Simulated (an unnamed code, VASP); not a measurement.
# Cross-check of AlP between VASP and the unnamed code, part 2 of 2

Aim: how closely do two programs agree when they are given the same cell, functional and k mesh? Of the first pair: The structure shown is the end of the unnamed-code relaxation below.

VASP 6.6.1 and the unnamed code.

So far. Step 3 (VASP: single point, PBE, relaxed cell, pair 1): The run ends at a pressure of -0.01 GPa.

## Step 6: VASP: single point, PBE, start cell, pair 2

Level of this step: PBE; plane waves and PAW (Al, P) (VASP).

The same cell, functional, mesh and smearing now go to VASP, with its own data sets.

Contents of INCAR:

```
SYSTEM = AlP
PREC = Accurate
ENCUT = 400
EDIFF = 1E-06
NELM = 120
ISMEAR = 0
SIGMA = 0.02
LREAL = .FALSE.
ALGO = Normal
GGA = PE
NBANDS = 10
LORBIT = 11
LWAVE = .FALSE.
LCHARG = .FALSE.
ISIF = 2
LDIPOL = .TRUE.
IDIPOL = 3
DIPOL = 0.5 0.5 0.41
LVHAR = .TRUE.
LASPH = .TRUE.
GGA_COMPAT = .FALSE.
EFERMI = MIDGAP
NELMDL = -8
KPAR = 2
```

Contents of POSCAR:

```
AlP
1.0
    3.9400000000      0.0000000000      0.0000000000
   -1.9700000000      3.4121400000      0.0000000000
    0.0000000000      0.0000000000     24.4000000000
Al P
1 1
Direct
    0.3333333333      0.6666666667      0.4159836066
    0.6666666667      0.3333333333      0.4036885246
```

Contents of KPOINTS:

```
Automatic mesh
0
Gamma
9 9 1
0 0 0
```

PAW data sets: Al and P (PBE family, release 64).

The run is started by

```sh
> mpirun -np 2 vasp_std
```

Numbers of over 12 decimals in the logs are rounded to 6 here.

What it wrote:

```text
[... set-up lines as in an earlier step ...]
 entering main loop
       N       E                     dE             d eps       ncg     rms          rms(c)
DAV:   1     0.384524671874E+02    0.38452E+02   -0.19077E+03   240   0.389E+02
DAV:   2    -0.500753832582E+01   -0.43460E+02   -0.40099E+02   326   0.793E+01
DAV:   3    -0.986888315664E+01   -0.48613E+01   -0.48512E+01   330   0.318E+01
DAV:   4    -0.100011412260E+02   -0.13226E+00   -0.13223E+00   400   0.611E+00
[...]
DAV:  23    -0.931720140952E+01   -0.14643E-05   -0.11348E-08   390   0.376E-04    0.162E-04
DAV:  24    -0.931720400422E+01   -0.25947E-05   -0.90568E-08   292   0.765E-04    0.993E-05
DAV:  25    -0.931720410077E+01   -0.96542E-07   -0.54746E-10   362   0.986E-05
   1 F= -.93172041E+01 E0= -.93172041E+01  d E =0.000000E+00
```

Parts of OUTCAR (step 6):

```text
  Total       -0.4377277     -0.4377277     -0.0445791      0.0000000      0.0000000      0.0000000
  in kB       -2.1379708     -2.1379707     -0.2177353      0.0000000      0.0000000      0.0000000
  external PRESSURE =      -1.4978923 kB  Pullay stress =       0.0000000 kB

 POSITION                                       TOTAL-FORCE (eV/Angst)
 -----------------------------------------------------------------------------------
     -0.00000      2.27476     10.15000        -0.000000      0.000000     -0.138987
      1.97000      1.13738      9.85000         0.000000      0.000000      0.138987
 -----------------------------------------------------------------------------------
    total drift:                               -0.000000      0.000001     -0.000120

  FREE ENERGIE OF THE ION-ELECTRON SYSTEM (eV)
  ---------------------------------------------------
  free  energy   TOTEN  =        -9.3172041008 eV

  energy  without entropy=       -9.3172041008  energy(sigma->0) =       -9.31720410

[... 1 part as in an earlier step ...]

[... 2 further parts left out ...]
[key lines of the parts left out:]
E-fermi :  -2.9335
```

The run ends at a pressure of -0.15 GPa, with forces up to 0.14 eV/Å.

## Step 7: Comparison

What differs besides the data sets and the points named for the pairs above, as far as they apply: the unnamed code takes its cutoff from its data sets, VASP runs at 400 eV. Total energies have different zeros and are not compared.

Forces (eV/Å; atoms numbered as in POSCAR):

```csv
atom,"unnamed code x, y, z","VASP x, y, z"
Al1,"0.000, 0.000, -0.141","0.000, 0.000, -0.139"
P2,"0.000, 0.000, 0.141","0.000, 0.000, 0.139"
```

The forces differ by 1.0 meV/Å r.m.s., which is 1.3 % of the r.m.s. force of 0.080 eV/Å (both taken over all components). Where the cell holds vacuum, a pressure given here is an average over it and none of the material.

## Step 8: unnamed code: relaxation, PBE

This run makes the geometry at which the two programs are then compared.

The structure compared here is the end of the unnamed-code relaxation.

This is the run of step 5 again, met here at its other cell.

## Step 9: VASP: single point, PBE, relaxed cell, pair 3

The same cell, functional, mesh and smearing now go to VASP, with its own data sets.

INCAR is that of step 6.

Contents of POSCAR:

```
AlP
1.0
    3.9392679771      0.0000000000      0.0000000000
   -1.9696339886      3.4115061405      0.0000000000
    0.0000000000      0.0000000000     24.4000000000
Al P
1 1
Direct
    0.3333333333      0.6666666667      0.4098436716
    0.6666666667      0.3333333333      0.4098284596
```

KPOINTS is that of step 6.

The run is started by

```sh
> mpirun -np 2 vasp_std
```

What it wrote:

```text
[... set-up lines as in an earlier step ...]
 entering main loop
       N       E                     dE             d eps       ncg     rms          rms(c)
DAV:   1     0.386807040886E+02    0.38681E+02   -0.18859E+03   240   0.389E+02
DAV:   2    -0.502329591762E+01   -0.43704E+02   -0.39638E+02   356   0.751E+01
DAV:   3    -0.987979966115E+01   -0.48565E+01   -0.48469E+01   316   0.313E+01
DAV:   4    -0.100032770723E+02   -0.12348E+00   -0.12346E+00   388   0.616E+00
[...]
DAV:  22    -0.933116133842E+01   -0.55135E-05   -0.10190E-07   368   0.946E-04    0.526E-04
DAV:  23    -0.933116467895E+01   -0.33405E-05   -0.84298E-08   328   0.873E-04    0.134E-04
DAV:  24    -0.933116515003E+01   -0.47107E-06   -0.63068E-09   352   0.284E-04
   1 F= -.93311652E+01 E0= -.93311652E+01  d E =0.000000E+00
```

Parts of OUTCAR (step 9):

```text
  Total       -0.0256650     -0.0256650     -0.0040534      0.0000000      0.0000000      0.0000000
  in kB       -0.1254008     -0.1254008     -0.0198050      0.0000000      0.0000000      0.0000000
  external PRESSURE =      -0.0902022 kB  Pullay stress =       0.0000000 kB

 POSITION                                       TOTAL-FORCE (eV/Angst)
 -----------------------------------------------------------------------------------
     -0.00000      2.27434     10.00019         0.000000     -0.000000     -0.000018
      1.96963      1.13717      9.99981        -0.000000      0.000000      0.000018
 -----------------------------------------------------------------------------------
    total drift:                               -0.000000      0.000000     -0.000092

  FREE ENERGIE OF THE ION-ELECTRON SYSTEM (eV)
  ---------------------------------------------------
  free  energy   TOTEN  =        -9.3311651500 eV

  energy  without entropy=       -9.3311651500  energy(sigma->0) =       -9.33116515

[... 1 part as in an earlier step ...]

[... 2 further parts left out ...]
[key lines of the parts left out:]
E-fermi :  -2.9434
```

The run ends at a pressure of -0.01 GPa.

## Step 10: Comparison

The two programs side by side:

```csv
quantity,unnamed code,VASP,difference
gap on the k mesh (eV),2.318,2.323,-0.005
```

A gap on the mesh is an upper bound, since the band edges may lie between its points. Where the cell holds vacuum, a pressure given here is an average over it and none of the material.

## Step 11: Outcome

```
difference in gap on the k mesh (single point, PBE, relaxed cell, pair 1) : -0.0050 eV
r.m.s. force difference (single point, PBE, start cell, pair 2)           : 1.0 meV/Å
difference in gap on the k mesh (single point, PBE, relaxed cell, pair 3) : -0.0050 eV
```

In words: The r.m.s. force difference is 1.0 meV/Å (single point, PBE, start cell, pair 2), within the 12 meV/Å picked in this series as the mark of a large difference. How closely two codes agree says nothing of how well the functional describes the real material.

[Lines on the potential files, build, host, timing and source positions are cut from VASP's logs without a mark.]

[Logs are printed without paths, hosts, clocks, repeated set-up lines and the standing remarks that a program may print on its own settings, such as how far it seeks lower states.]

[Hosts, paths, dates, database ids (printed as entryN), source tags and the programs' standing remarks are cut or masked in the printed files.]

[VASP runs that did not converge can be left out without a line of their own.]
